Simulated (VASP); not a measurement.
Set up this calculation in VASP 6.6.1, as the native input.

```yaml
Task: single point
Functional: PBE
Dispersion: D3(BJ)
Potentials_or_basis: VASP PAW PBE potentials, release 64 (Ge_d, H, W_sv, F)
Cutoff: 400 eV
k_mesh: 1 × 1 × 1
Occupations: gaussian, width 0.05 eV
Spin: no spin polarisation
Further_INCAR_settings: LREAL = Auto; ALGO = Normal; EDIFF = 1e-07; NBANDS = 413; ISYM = 0
```

The structure of Ge48H16WF6 lies in POSCAR:

```
Ge48H16WF6
1.0
    8.0016203359      8.0016203359      0.0000000000
   -8.0016203359      8.0016203359      0.0000000000
    0.0000000000      0.0000000000     23.7419000000
Ge H W F
48 16 1 6
Direct
    0.7005149941      0.2994850059      0.4246458792
    0.7994850059      0.7005149941      0.4246458792
    0.0494850059      0.9505149941      0.4385453565
    0.2994850059      0.2005149941      0.4246458792
    0.9505149941      0.5494850059      0.4524448338
    0.2005149941      0.7994850059      0.4385453565
    0.4505149941      0.0494850059      0.4524448338
    0.5494850059      0.4505149941      0.4524448338
    0.8750000000      0.3750000000      0.3831791053
    0.8750000000      0.8750000000      0.3831791053
    0.1250000000      0.1250000000      0.3831791053
    0.3750000000      0.3750000000      0.3831791053
    0.1250000000      0.6250000000      0.3831791053
    0.3750000000      0.8750000000      0.3831791053
    0.6250000000      0.1250000000      0.3831791053
    0.6250000000      0.6250000000      0.3831791053
    0.0000000000      0.2500000000      0.3236008913
    0.0000000000      0.7500000000      0.3236008913
    0.2500000000      0.0000000000      0.3236008913
    0.5000000000      0.2500000000      0.3236008913
    0.2500000000      0.5000000000      0.3236008913
    0.5000000000      0.7500000000      0.3236008913
    0.7500000000      0.0000000000      0.3236008913
    0.7500000000      0.5000000000      0.3236008913
    0.8750000000      0.1250000000      0.2640226772
    0.8750000000      0.6250000000      0.2640226772
    0.1250000000      0.8750000000      0.2640226772
    0.3750000000      0.1250000000      0.2640226772
    0.1250000000      0.3750000000      0.2640226772
    0.3750000000      0.6250000000      0.2640226772
    0.6250000000      0.8750000000      0.2640226772
    0.6250000000      0.3750000000      0.2640226772
    0.7500000000      0.2500000000      0.2044444632
    0.7500000000      0.7500000000      0.2044444632
    0.0000000000      0.0000000000      0.2044444632
    0.2500000000      0.2500000000      0.2044444632
    0.0000000000      0.5000000000      0.2044444632
    0.2500000000      0.7500000000      0.2044444632
    0.5000000000      0.0000000000      0.2044444632
    0.5000000000      0.5000000000      0.2044444632
    0.8750000000      0.3750000000      0.1448662491
    0.8750000000      0.8750000000      0.1448662491
    0.1250000000      0.1250000000      0.1448662491
    0.3750000000      0.3750000000      0.1448662491
    0.1250000000      0.6250000000      0.1448662491
    0.3750000000      0.8750000000      0.1448662491
    0.6250000000      0.1250000000      0.1448662491
    0.6250000000      0.6250000000      0.1448662491
    0.9510221023      0.2989778977      0.1052990704
    0.7989778977      0.4510221023      0.1052990704
    0.9510221023      0.7989778977      0.1052990704
    0.7989778977      0.9510221023      0.1052990704
    0.2010221023      0.0489778977      0.1052990704
    0.0489778977      0.2010221023      0.1052990704
    0.4510221023      0.2989778977      0.1052990704
    0.2989778977      0.4510221023      0.1052990704
    0.2010221023      0.5489778977      0.1052990704
    0.0489778977      0.7010221023      0.1052990704
    0.4510221023      0.7989778977      0.1052990704
    0.2989778977      0.9510221023      0.1052990704
    0.7010221023      0.0489778977      0.1052990704
    0.5489778977      0.2010221023      0.1052990704
    0.7010221023      0.5489778977      0.1052990704
    0.5489778977      0.7010221023      0.1052990704
    0.2620027498      0.7379972502      0.5498570823
    0.1094493914      0.7682503643      0.5783300711
    0.3012925353      0.6987030639      0.6209907815
    0.4199251676      0.7023745231      0.5311060315
    0.2215969745      0.5776055994      0.5403396379
    0.3077788276      0.8930143493      0.5691060208
    0.0108916273      0.9891083727      0.5084112269
```

The cell was built by a generator and needn't be a form met in nature.

These files were run (other wordings do the same):

INCAR

```
  PREC = Accurate
  ENCUT = 400
  EDIFF = 1E-7
  ISMEAR = 0
  SIGMA = 0.05
  LREAL = Auto
  LASPH = T
  NELM = 80
  ALGO = Normal
  ISIF = 2
  LWAVE = F
  LCHARG = F
  GGA = PE
  IVDW = 12
  NBANDS = 413
  ISYM = 0
  NCORE = 4
```

KPOINTS

```
regular mesh
0
Gamma
  1 1 1
```

Potentials or basis: VASP PAW PBE potentials, release 64 (Ge_d, H, W_sv, F).

Run with:

```console
$ cat potpaw_PBE.64/Ge_d/POTCAR potpaw_PBE.64/H/POTCAR potpaw_PBE.64/W_sv/POTCAR potpaw_PBE.64/F/POTCAR > POTCAR
$ mpirun -np 8 vasp_gam > vasp.out
```

Results of the run:

```
Largest force              : 3.498 eV/Å
Band gap on the k mesh     : 0.12 eV, direct
Dispersion energy per atom : -0.171 eV
```

Caveat: spin-orbit coupling is left out, which moves the levels of the heavy elements.

It took 3.6 min on 8 MPI ranks on Intel(R) Xeon(R) 6975P-C (Granite Rapids), with other jobs on the host, peak memory 0.44 GiB a rank.
